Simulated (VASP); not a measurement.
Computed with PBEsol GGA, VASP's PBE PAW potentials (set 64) (plane waves; VASP).

Gaps are without spin-orbit coupling.

### Question
Order these relaxed crystals by band gap, smallest first: MgTe, P6_3mc (186); SrO, Fm-3m (225); MgCdTe2, I-42d (122); SnO, Pmn2_1 (31).

### Answer
SnO, Pmn2_1 (31) (1.25 eV), MgCdTe2, I-42d (122) (1.51 eV), MgTe, P6_3mc (186) (2.39 eV), SrO, Fm-3m (225) (3.15 eV)
